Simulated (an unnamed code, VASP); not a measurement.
# Te2Pd (2H PdTe2 monolayer) in two plane-wave programs, part 2 of 2

Aim: how closely do two programs agree when they are given the same cell, functional and k mesh? Of the first pair: The structure shown is the start of the unnamed-code relaxation below; VASP solves that cell, so the two are compared at the walk's first step.

VASP 6.6.1 and the unnamed code.

So far: The structure; the unnamed code: relaxation, PBE; VASP: single point, PBE, start cell, pair 1.

**3. VASP: single point, PBE, start cell, pair 1 (continued)**

Level of this step: VASP Kohn-Sham DFT of a periodic cell, PBE, VASP PAW PBE potentials, recommended; plane waves and PAW (Pd, Te) (VASP).

Numbers of over 12 decimals in the logs are rounded to 6 here.

Parts of OUTCAR (step 3):

```text
 ion  position               nearest neighbor table
   1  0.000  0.000  0.500-   2 2.71   3 2.71   2 2.71   3 2.71   2 2.71   3 2.71
   2  0.333  0.667  0.608-   1 2.71   1 2.71   1 2.71   3 3.59
   3  0.333  0.667  0.392-   1 2.71   1 2.71   1 2.71   2 3.59

----------------------------------------------------------------------------------------

  volume of cell :     178.9268

  direct lattice vectors                    reciprocal lattice vectors
     3.528980000  0.000000000  0.000000000     0.283367999  0.163602608  0.000000000
    -1.764490000  3.056186000  0.000000000     0.000000000  0.327205216  0.000000000
     0.000000000  0.000000000 16.590000000     0.000000000  0.000000000  0.060277275

 Following reciprocal coordinates:
            Coordinates               Weight
  0.000000  0.000000  0.000000      1.000000
  0.166667  0.000000  0.000000      6.000000
  0.333333  0.000000  0.000000      6.000000
  0.500000  0.000000  0.000000      3.000000
  0.166667  0.166667  0.000000      6.000000
  0.333333  0.166667  0.000000     12.000000
  0.333333  0.333333  0.000000      2.000000
   k-points           NKPTS =      7   k-points in BZ     NKDIM =      7   number of bands    NBANDS=     18
   number of dos      NEDOS =    301   number of ions     NIONS =      3
   total plane-waves  NPLWV =  98784
   dimension x,y,z NGX =    28 NGY =   28 NGZ =  126
   dimension x,y,z NGXF=    56 NGYF=   56 NGZF=  252
   ions per type =               1   2
   NGX,Y,Z   is equivalent  to a cutoff of  13.19, 13.19, 12.63 a.u.
   NGXF,Y,Z  is equivalent  to a cutoff of  26.38, 26.38, 25.25 a.u.
 SYSTEM =  Te2Pd
   PREC   = accura    normal or accurate (medium, high low for compatibility)
   ISTART =      0    job   : 0-new  1-cont  2-samecut
   ICHARG =      2    charge: 1-file 2-atom 10-const
   ISPIN  =      1    spin polarized calculation?
   LNONCOLLINEAR =      F non collinear calculations
   LSORBIT =      F    spin-orbit coupling
   LASPH  =      T    aspherical Exc in radial PAW
   ENCUT  =  520.0 eV  38.22 Ry    6.18 a.u.   6.56  6.56 30.85*2*pi/ulx,y,z
   NELM   =    100;   NELMIN=  2; NELMDL= -5     # of ELM steps
   EDIFF  = 0.1E-06   stopping-criterion for ELM
   LREAL  =      F    real-space projection
   EDIFFG = 0.1E-05   stopping-criterion for IOM
   NSW    =      0    number of steps for IOM
   IBRION =     -1    ionic relax: 0-MD 1-quasi-New 2-CG
   NFREE  =      0    steps in history (QN), initial steepest desc. (CG)
   ISIF   =      2    stress and relaxation
   ISYM   =      2    0-nonsym 1-usesym 2-fastsym
   POTIM  = 0.5000    time-step for ionic-motion
   TEBEG  =    0.0;   TEEND  =   0.0 temperature during run
   PSTRESS=    0.0 pullay stress
   NELECT =      22.0000    total number of electrons
   NUPDOWN=      -1.0000    fix difference up-down
   EMIN   =  10.00;   EMAX   =-10.00  energy-range for DOS
   EFERMI =   0.00;   METHOD = LEGACY
   ISMEAR =    -1;   SIGMA  =   0.05  broadening in eV -4-tet -1-fermi 0-gaus
   EFERMI_NEDOS =   21; number of points for ismear=-14 and -15
   IALGO  =     38    algorithm
   IMIX   =      4    mixing-type and parameters
     AMIX     =   0.40;   BMIX     =  1.00
     AMIX_MAG =   1.60;   BMIX_MAG =  1.00
  volume/ion in A,a.u.               =      59.64       402.49
  Fermi-wavevector in a.u.,A,eV,Ry     =   0.814062  1.538353  9.016530  0.662696
  Thomas-Fermi vector in A             =   1.923900
   LORBIT       =      0    0 simple, 1 ext, 2 COOP (PROOUT), +10 PAW based schemes
   GGA     = PE    functional components
   LHFCALC =     F    Hartree Fock is set to
   AEXX    =    0.0000 exact exchange contribution
   IVDW    =     0    specifies the selected vdW correction
[...]
NGX is ok and might be reduce to    28
   NGX = 13   NGY = 13   NGZ = 61

 number of electron      21.9999998 magnetization

 Free energy of the ion-electron system (eV)
  ---------------------------------------------------
  PAW double counting   =      1969.30216834    -1832.94681290
  entropy T*S    EENTRO =        -0.04300330
  ext. energy  EPLUGINS =         0.00000000
  ---------------------------------------------------
  free energy    TOTEN  =       -11.56036017 eV

  energy without entropy =      -11.51735687  energy(sigma->0) =      -11.53885852

 E-fermi :   0.7622

 val. band max:        0.7578695314   @ k =   0.3333   0.0000   0.0000
 cond. band min:       0.8489480257   @ k =   0.1667   0.0000   0.0000
 fundamental gap:      0.0910784943
 Fermi energy:         0.7621999244

 k-point     1 :       0.0000    0.0000    0.0000
  band No.  band energies     occupation
      1     -12.4822      2.00000
      2     -11.6221      2.00000
      3      -4.9773      2.00000
      4      -2.9909      2.00000
      5      -2.9909      2.00000
      6      -2.8435      2.00000
      7      -2.8435      2.00000
      8      -2.3028      2.00000
      9      -1.6480      2.00000
     10       2.7713      0.00000
     11       2.7713      0.00000
     12       2.8359      0.00000
     13       2.8359      0.00000
     14       4.1398      0.00000
     15       4.9281      0.00000
     16       5.7203      0.00000
     17       6.9856      0.00000
     18       8.2068      0.00000

 k-point     2 :       0.1667    0.0000    0.0000
  band No.  band energies     occupation
      1     -12.1216      2.00000
      2     -11.3295      2.00000
      3      -4.6430      2.00000
      4      -3.2764      2.00000
      5      -3.2424      2.00000
      6      -3.0023      2.00000
      7      -2.7716      2.00000
      8      -2.3516      2.00000
      9      -1.0564      2.00000
     10       0.8489      0.29991
     11       1.1061      0.00206
     12       1.9949      0.00000
     13       2.6388      0.00000
     14       4.6093      0.00000
     15       5.3638      0.00000
     16       6.1805      0.00000
     17       7.2872      0.00000
     18       7.8212      0.00000

 k-point     3 :       0.3333    0.0000    0.0000
  band No.  band energies     occupation
      1     -11.1969      2.00000
      2     -10.5994      2.00000
      3      -4.5705      2.00000
      4      -3.9985      2.00000
      5      -3.6733      2.00000
      6      -3.3066      2.00000
      7      -2.4272      2.00000
      8      -2.2262      2.00000
      9      -1.7976      2.00000
     10      -0.7183      2.00000
     11       0.7579      1.04328
     12       0.9284      0.06948
     13       2.3203      0.00000
     14       4.8282      0.00000
     15       5.7135      0.00000
     16       6.4129      0.00000
     17       6.6253      0.00000
     18       6.7361      0.00000

------------------------ aborting loop because EDIFF is reached ----------------------------------------

  FORCE on cell =-STRESS in cart. coord.  units (eV):
  Direction    XX          YY          ZZ          XY          YZ          ZX
  --------------------------------------------------------------------------------------
  augment    22.66839    22.66839    19.05159     0.00001     0.00000     0.00000
  -------------------------------------------------------------------------------------
  Total        1.7844869      1.7844865      0.9744106     -0.0000000      0.0000000     -0.0000000
  in kB       15.9789629     15.9789595      8.7252369     -0.0000000      0.0000000     -0.0000000
  external PRESSURE =      13.5610531 kB  Pullay stress =       0.0000000 kB

 VOLUME and BASIS-vectors are now :
 -----------------------------------------------------------------------------
  energy-cutoff  :      520.00
  volume of cell :      178.93
      direct lattice vectors                 reciprocal lattice vectors
     3.528980000  0.000000000  0.000000000     0.283367999  0.163602608  0.000000000
    -1.764490000  3.056186000  0.000000000     0.000000000  0.327205216  0.000000000
     0.000000000  0.000000000 16.590000000     0.000000000  0.000000000  0.060277275

 POSITION                                       TOTAL-FORCE (eV/Angst)
 -----------------------------------------------------------------------------------
      0.00000      0.00000      8.29500        -0.000000      0.000000      0.000000
     -0.00000      2.03746     10.08883         0.000000     -0.000000      0.275390
     -0.00000      2.03746      6.50117         0.000000     -0.000000     -0.275390
 -----------------------------------------------------------------------------------
    total drift:                                0.000010     -0.000011     -0.000000

  FREE ENERGIE OF THE ION-ELECTRON SYSTEM (eV)
  ---------------------------------------------------
  free  energy   TOTEN  =       -11.5603601697 eV

  energy  without entropy=      -11.5173568735  energy(sigma->0) =      -11.53885852

[... 4 further parts left out ...]
```

**4. Side by side**

Known differences besides the potentials themselves: the data sets hold 50 valence electrons in the unnamed code (on its default PAW (the set named soft_2) files) and 22 in VASP; the cutoff is 420 eV in the unnamed code and 520 eV in VASP. Total energies have different zeros and are not compared.

Forces (eV/Å; atoms numbered as in POSCAR):

```csv
atom,"unnamed code x, y, z","VASP x, y, z"
Pd1,"0.000, 0.000, 0.000","0.000, 0.000, 0.000"
Te2,"0.000, 0.000, 0.287","0.000, 0.000, 0.275"
Te3,"0.000, 0.000, -0.287","0.000, 0.000, -0.275"
```

The forces differ by 5.5 meV/Å r.m.s., which is 4.2 % of the r.m.s. force of 0.130 eV/Å (both taken over all components). Where the cell holds vacuum, a pressure given here is an average over it and none of the material.

**5. The unnamed code: relaxation, PBE**

This run makes the geometry at which the two programs are then compared.

The structure compared here is the end of the unnamed-code relaxation.

This is the run of step 2 again, met here at its other cell.

**6. VASP: single point, PBE, cell relaxed in part, pair 2**

The same cell, functional, mesh and smearing now go to VASP, with its own data sets.

INCAR reads:

```
SYSTEM = Te2Pd
PREC = Accurate
ENCUT = 520
EDIFF = 1E-6
ISMEAR = -1
SIGMA = 0.05
LREAL = .FALSE.
LASPH = .TRUE.
NELM = 80
ALGO = Normal
ISIF = 2
LWAVE = .FALSE.
LCHARG = .FALSE.
GGA = PE
NBANDS = 18
```

POSCAR reads:

```
Te2Pd
1.0
    4.0700546071      0.0000000000      0.0000000000
   -2.0350273036      3.5247706846      0.0000000000
    0.0000000000      0.0000000000     16.5900000000
Pd Te
1 2
Direct
    0.0000000000      0.0000000000      0.5000000000
    0.3333333333      0.6666666667      0.5856679133
    0.3333333333      0.6666666667      0.4143320867
```

KPOINTS reads:

```
Automatic mesh
0
G
  6 6 1
  0 0 0
```

The projector-augmented-wave data sets are Pd and Te (PBE family, release 64).

Run with:

```console
mpirun -np 1 vasp_std > vasp.out
```

Log:

```text
[... set-up lines as in an earlier step ...]
 entering main loop
N       E                     dE             d eps       ncg     rms          rms(c)
DAV:   1     0.131173813922E+03    0.13117E+03   -0.73003E+03   252   0.893E+02
DAV:   2    -0.234059465907E+01   -0.13351E+03   -0.12762E+03   334   0.164E+02
DAV:   3    -0.118172430346E+02   -0.94766E+01   -0.93805E+01   296   0.495E+01
DAV:   4    -0.120731404288E+02   -0.25590E+00   -0.25580E+00   370   0.826E+00
[...]
DAV:  19    -0.118311980608E+02   -0.78496E-05   -0.42106E-07   242   0.263E-03    0.261E-03
DAV:  20    -0.118311998619E+02   -0.18011E-05   -0.56852E-08   220   0.961E-04    0.146E-03
DAV:  21    -0.118312003781E+02   -0.51622E-06   -0.36642E-08   228   0.110E-03
   1 F= -.11831200E+02 E0= -.11827434E+02  d E =-.753255E-02
```

OUTCAR, selected parts (step 6):

```text
 POSITION                                       TOTAL-FORCE (eV/Angst)
 -----------------------------------------------------------------------------------
      0.00000      0.00000      8.29500         0.000000     -0.000000      0.000000
     -0.00000      2.34985      9.71623        -0.000000      0.000000      0.003861
     -0.00000      2.34985      6.87377        -0.000000      0.000000     -0.003861
 -----------------------------------------------------------------------------------
    total drift:                                0.000000     -0.000000     -0.000000

  FREE ENERGIE OF THE ION-ELECTRON SYSTEM (eV)
  ---------------------------------------------------
  free  energy   TOTEN  =       -11.8312003781 eV

  energy  without entropy=      -11.8236678234  energy(sigma->0) =      -11.82743410

[... 1 further part left out ...]
[key lines of the parts left out:]
E-fermi :  -0.0201
```

**7. Differences**

What differs besides the data sets and the points named for the pairs above, as far as they apply: the data sets hold 50 valence electrons in the unnamed code (on its default PAW (the set named soft_2) files) and 22 in VASP; the unnamed code's pressure holds a Pulay correction, VASP's none. Total energies have different zeros and are not compared.

Compared:

```csv
quantity,unnamed code,VASP,difference
pressure (GPa),0.01,-0.01,+0.02
```

Where the cell holds vacuum, a pressure given here is an average over it and none of the material.

**8. Summary of results**

* r.m.s. force difference (single point, PBE, start cell, pair 1): 5.5 meV/Å
* difference in pressure (single point, PBE, cell relaxed in part, pair 2): 0.019 GPa

**Reading.** The r.m.s. force difference is 5.5 meV/Å (single point, PBE, start cell, pair 1), within the 12 meV/Å picked in this series as the mark of a large difference. The data sets hold unlike numbers of valence electrons (50 in the unnamed code and 22 in VASP), so part of the differences may come from the potentials. How closely two codes agree says nothing of how well the functional describes the real material.

[Lines on the potential files, build, host, timing and source positions are cut from VASP's logs without a mark.]

[Logs are printed without paths, hosts, clocks, repeated set-up lines and the standing remarks that a program may print on its own settings, such as how far it seeks lower states.]

[Hosts, paths, dates, database ids (printed as entryN), source tags and the programs' standing remarks are cut or masked in the printed files.]

[VASP runs that did not converge can be left out without a line of their own.]
